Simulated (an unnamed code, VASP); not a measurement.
# CuGe: VASP beside the unnamed code, part 2 of 2

Wanted: the spread between two codes on one cell, functional and k mesh. The two relaxations start from unlike cells of this crystal (the structure described is the unnamed code's start), so only their ends are compared.

VASP 6.6.1 and the unnamed code.

So far: The structure; the unnamed code: relaxation of cell and atoms, PBEsol.

### Step 3. VASP: relaxation of cell and atoms, PBEsol

Level of this step: PBEsol, zero-moment start; plane waves and PAW (Ge_d, Cu) (VASP).

Its own start cell and the same functional, mesh and smearing now go to VASP, with its own data sets.

Lines of VASP's logs that name or quote its potential files are left out.

INCAR reads:

```
SYSTEM = CuGe
PREC = Accurate
ENCUT = 600
EDIFF = 1E-07
NELM = 200
ISMEAR = -1
SIGMA = 0.05
LREAL = .FALSE.
ALGO = Normal
GGA = PS
NBANDS = 19
ISPIN = 2
MAGMOM = -0 -0
LASPH = .TRUE.
LMAXMIX = 4
LORBIT = 11
LWAVE = .FALSE.
LCHARG = .FALSE.
ISIF = 3
IBRION = 2
NSW = 80
EDIFFG = -0.005
GGA_COMPAT = .FALSE.
NELMIN = 4
```

POSCAR reads:

```
CuGe
1.0
    3.0734056486      0.0000000000      0.0000000000
    0.0000000000      3.0734056486      0.0000000000
    0.0000000000      0.0000000000      3.0734056486
Ge Cu
1 1
Direct
    0.5000000000      0.5000000000      0.5000000000
    0.0000000000      0.0000000000      0.0000000000
```

KPOINTS reads:

```
Automatic mesh
0
Gamma
8 8 8
0 0 0
```

PAW data sets: Ge_d and Cu (PBE family, release 64).

On the command line:

```sh
$ mpirun -np 1 vasp_std
```

Numbers of over 12 decimals in the logs are rounded to 6 here.

What it wrote:

```text
[banner, memory and clock lines left out]
running    1 mpi-ranks, on    1 nodes
 distrk:  each k-point on    1 cores,    1 groups
 distr:  one band on    1 cores,    1 groups

 POSCAR found type information on POSCAR GeCu
 POSCAR found :  2 types and       2 ions
|                                                                             |
|               ----> ADVICE to this user running VASP <----                  |
|                                                                             |
|     You enforced a specific xc type in the INCAR file but a different       |
|     [... a line on the potential file left out ...]
|     I HOPE YOU KNOW WHAT YOU ARE DOING!                                     |
|                                                                             |

 LDA part: xc-table for (Slater+PW92), standard interpolation
 POSCAR, INCAR and KPOINTS ok, starting setup
 FFT: planning ... GRIDC
 FFT: planning ... GRID_SOFT
 FFT: planning ... GRID
 WAVECAR not read
 entering main loop
       N       E                     dE             d eps       ncg     rms          rms(c)
DAV:   1     0.157428562660E+03    0.15743E+03   -0.13353E+04  2954   0.365E+03
DAV:   2     0.684814531939E+01   -0.15058E+03   -0.14529E+03  2663   0.485E+02
DAV:   3    -0.100242368574E+02   -0.16872E+02   -0.16561E+02  2887   0.130E+02
DAV:   4    -0.104137636142E+02   -0.38953E+00   -0.38883E+00  3201   0.217E+01
DAV:   5    -0.104211596810E+02   -0.73961E-02   -0.73951E-02  3175   0.308E+00    0.113E+01
DAV:   6    -0.114968183713E+02   -0.10757E+01   -0.52177E+01  3018   0.118E+02    0.973E+00
DAV:   7    -0.892015721356E+01    0.25767E+01   -0.78357E+00  2937   0.622E+01    0.211E+00
DAV:   8    -0.884562048416E+01    0.74537E-01   -0.10206E+00  3700   0.182E+01    0.105E+00
DAV:   9    -0.883286148325E+01    0.12759E-01   -0.12471E-01  3761   0.538E+00    0.123E-01
DAV:  10    -0.883292454479E+01   -0.63062E-04   -0.39861E-03  3820   0.121E+00    0.107E-01
DAV:  11    -0.883273684370E+01    0.18770E-03   -0.95540E-04  3326   0.640E-01    0.214E-02
DAV:  12    -0.883274363302E+01   -0.67893E-05   -0.34624E-05  3475   0.618E-02    0.186E-02
DAV:  13    -0.883274098782E+01    0.26452E-05   -0.12047E-05  3262   0.702E-02    0.404E-03
DAV:  14    -0.883274105993E+01   -0.72113E-07   -0.84060E-07  3680   0.138E-02
   1 F= -.88327411E+01 E0= -.88257147E+01  d E =-.883274E+01  mag=     0.0000
 curvature:   0.00 expect dE= 0.000E+00 dE for cont linesearch  0.000E+00
 trial: gam= 0.00000 g(F)=  0.000E+00 g(S)=  0.127E-04 ort = 0.000E+00 (trialstep = 0.100E+01)
 search vector abs. value=  0.127E-04
 bond charge predicted
       N       E                     dE             d eps       ncg     rms          rms(c)
DAV:   1    -0.883312094556E+01   -0.37996E-03   -0.53979E-03  2939   0.161E+00    0.149E-01
DAV:   2    -0.883299444199E+01    0.12650E-03   -0.41413E-03  3009   0.129E+00    0.985E-02
DAV:   3    -0.883277350431E+01    0.22094E-03   -0.13105E-03  2936   0.717E-01    0.382E-02
DAV:   4    -0.883274562893E+01    0.27875E-04   -0.61404E-05  3840   0.130E-01    0.798E-03
DAV:   5    -0.883274363476E+01    0.19942E-05   -0.39590E-06  3902   0.402E-02    0.267E-03
DAV:   6    -0.883274352847E+01    0.10629E-06   -0.12959E-07  2024   0.551E-03    0.889E-04
DAV:   7    -0.883274353542E+01   -0.69508E-08   -0.26526E-08  1444   0.223E-03
   2 F= -.88327435E+01 E0= -.88256969E+01  d E =-.247549E-05  mag=     0.0000
 trial-energy change:   -0.000002  1 .order   -0.000002   -0.000013    0.000009
 step:   0.6245(harm=  0.5977)  dis= 0.00000  next Energy=    -8.832745 (dE=-0.406E-05)
 reached required accuracy - stopping structural energy minimisation
```

Parts of OUTCAR (step 3):

```text
ion  position               nearest neighbor table
   1  0.500  0.500  0.500-   2 2.66   2 2.66   2 2.66   2 2.66   2 2.66   2 2.66   2 2.66   2 2.66

  LATTYP: Found a simple cubic cell.
 ALAT       =     3.0734056486

 Subroutine GETGRP returns: Found 48 space group operations
 (whereof 48 operations were pure point group operations)

The static configuration has the point symmetry O_h .

 Found     35 irreducible k-points:

   k-points           NKPTS =     35   k-points in BZ     NKDIM =     35   number of bands    NBANDS=     19

   dimension x,y,z NGX =    28 NGY =   28 NGZ =   28
   dimension x,y,z NGXF=    56 NGYF=   56 NGZF=   56

   ENCUT  =  600.0 eV  44.10 Ry    6.64 a.u.   6.14  6.14  6.14*2*pi/ulx,y,z

   NELECT =      25.0000    total number of electrons

 k-points in reciprocal lattice and weights: Automatic mesh
   0.00000000  0.00000000  0.00000000       0.002
   0.12500000  0.00000000  0.00000000       0.012
   0.25000000  0.00000000  0.00000000       0.012
   0.37500000  0.00000000  0.00000000       0.012
   0.50000000  0.00000000  0.00000000       0.006
   0.12500000  0.12500000  0.00000000       0.023
   0.25000000  0.12500000  0.00000000       0.047
   0.37500000  0.12500000  0.00000000       0.047
   0.50000000  0.12500000  0.00000000       0.023
[...]
0.50000000  0.50000000  0.37500000       0.012
   0.50000000  0.50000000  0.50000000       0.002

 average (electrostatic) potential at core
       1 -71.2016       2 -63.6890

 E-fermi :   7.8926

 spin component 1
 k-point     1 :       0.0000    0.0000    0.0000
  band No.  band energies     occupation
    ...
      7       3.9083      1.00000
      8       3.9083      1.00000
      9       4.8053      1.00000
     10       4.8053      1.00000
     11       4.8053      1.00000
     12       9.9721      0.00000
     13       9.9721      0.00000
     14       9.9721      0.00000
     15      13.2883      0.00000
     16      15.4649      0.00000
    ...

 k-point     2 :       0.1250    0.0000    0.0000
  band No.  band energies     occupation
    ...
      7       3.8561      1.00000
      8       3.9343      1.00000
      9       4.7123      1.00000
     10       4.7123      1.00000
     11       4.8090      1.00000
     12       8.0826      0.02187
     13      10.3192      0.00000
     14      10.3192      0.00000
     15      13.9968      0.00000
     16      15.5853      0.00000
    ...

 k-point     3 :       0.2500    0.0000    0.0000
  band No.  band energies     occupation
    ...
      8       3.9976      1.00000
      9       4.5122      1.00000
     10       4.5122      1.00000
     11       4.8180      1.00000
     12       5.9576      1.00000
     13      11.2680      0.00000
     14      11.2680      0.00000
     15      14.6121      0.00000
     16      15.9392      0.00000
     17      20.6833      0.00000
    ...

 k-point     4 :       0.3750    0.0000    0.0000
  band No.  band energies     occupation
    ...
      8       4.0620      1.00000
      9       4.3377      1.00000
     10       4.3377      1.00000
     11       4.8270      1.00000
     12       5.3679      1.00000
     13      12.5882      0.00000
     14      12.5882      0.00000
     15      15.4477      0.00000
     16      16.4543      0.00000
     17      18.1383      0.00000
    ...

 k-point     5 :       0.5000    0.0000    0.0000
  band No.  band energies     occupation
    ...
      8       4.0890      1.00000
      9       4.2712      1.00000
     10       4.2712      1.00000
     11       4.8308      1.00000
     12       5.3253      1.00000
     13      13.4974      0.00000
     14      13.4974      0.00000
     15      16.2066      0.00000
     16      16.7714      0.00000
     17      16.8230      0.00000
    ...

 k-point     6 :       0.1250    0.1250    0.0000
  band No.  band energies     occupation
    ...
      7       3.8810      1.00000
      8       3.9093      1.00000
      9       4.5970      1.00000
     10       4.6824      1.00000
     11       4.7656      1.00000
     12       8.2664      0.00057
     13       8.5286      0.00000
     14      10.6423      0.00000
     15      14.7734      0.00000
     16      17.1570      0.00000
    ...

  Total       -0.0089087     -0.0089087     -0.0089087     -0.0000000      0.0000000     -0.0000000
  in kB       -0.4911916     -0.4911916     -0.4911916     -0.0000000      0.0000000     -0.0000000
  external PRESSURE =      -0.4911916 kB  Pullay stress =       0.0000000 kB

  energy-cutoff  :      600.00
  volume of cell :       29.06
      direct lattice vectors                 reciprocal lattice vectors
     3.074386878 -0.000000000 -0.000000000     0.325268107 -0.000000000  0.000000000
     0.000000000  3.074386878 -0.000000000     0.000000000  0.325268107  0.000000000
    -0.000000000  0.000000000  3.074386878     0.000000000  0.000000000  0.325268107

 POSITION                                       TOTAL-FORCE (eV/Angst)
 -----------------------------------------------------------------------------------
      1.53719      1.53719      1.53719         0.000000      0.000000      0.000000
      0.00000      0.00000      0.00000        -0.000000      0.000000      0.000000
 -----------------------------------------------------------------------------------
    total drift:                                0.000000      0.000000      0.000000

  FREE ENERGIE OF THE ION-ELECTRON SYSTEM (eV)
  ---------------------------------------------------
  free  energy   TOTEN  =        -8.8327435354 eV

  energy  without entropy=       -8.8186502895  energy(sigma->0) =       -8.82569691

 reached required accuracy - stopping structural energy minimisation

 total charge
# of ion       s       p       d       tot
------------------------------------------
    1        1.233   1.001  10.046  12.281
    2        0.414   0.331   9.199   9.944
--------------------------------------------------
tot          1.648   1.332  19.246  22.226

 magnetization (x)
# of ion       s       p       d       tot
------------------------------------------
    1       -0.000   0.000  -0.000   0.000
    2        0.000   0.000   0.000   0.000
--------------------------------------------------
tot         -0.000   0.000  -0.000   0.000

[... 1 further part left out ...]
```

CONTCAR:

```
CuGe
   1.00000000000000
     3.0743868777749404   -0.0000000000000000   -0.0000000000000000
     0.0000000000000000    3.0743868777749404   -0.0000000000000000
    -0.0000000000000000    0.0000000000000000    3.0743868777749404
  Ge              Cu
     1     1
Direct
     0.5000000000000000    0.5000000000000000    0.5000000000000000
     0.0000000000000000    0.0000000000000000    0.0000000000000000
```

This run allows spin, but its moments start at zero, where symmetry between the spins tends to hold them. Its electron count is odd, so without a moment it is a metal by construction.

### Step 4. Differences

Known differences besides the potentials themselves: the data sets hold 33 valence electrons in the unnamed code (on its PAW soft_1 files) and 25 in VASP; the cutoff is 420 eV in the unnamed code and 600 eV in VASP; the unnamed code makes its cores anew for this functional, VASP keeps those of its PBE data sets; the unnamed code adds a Pulay correction to the stress that steers its cell, VASP none. Total energies have different zeros and are not compared.

Both answers:

```csv
quantity,unnamed code,VASP,difference
volume (Å³),28.98,29.06,-0.27 %
"edge a after relaxation, in the typed setting (Å)",3.072,3.074,-0.09 %
```

### Step 5. Summary of results

```json
{"difference in volume (relaxation of cell and atoms, PBEsol)": "-0.27 %"}
```

In words: The difference in volume is -0.27 % (relaxation of cell and atoms, PBEsol), within the 1.2 % picked in this series as the mark of a large difference, as far as the stopping tolerances let one tell. The data sets hold unlike numbers of valence electrons (33 in the unnamed code and 25 in VASP), so part of the differences may come from the potentials. Such differences can come from data sets, numerical settings and the points named under the comparisons, not from the functional's error against experiment.

[Lines on the potential files, build, host, timing and source positions are cut from VASP's logs without a mark.]

[Logs are printed without paths, hosts, clocks, repeated set-up lines and the standing remarks that a program may print on its own settings, such as how far it seeks lower states.]

[Hosts, paths, dates, database ids (printed as entryN), source tags and the programs' standing remarks are cut or masked in the printed files.]

[VASP runs that did not converge can be left out without a line of their own.]
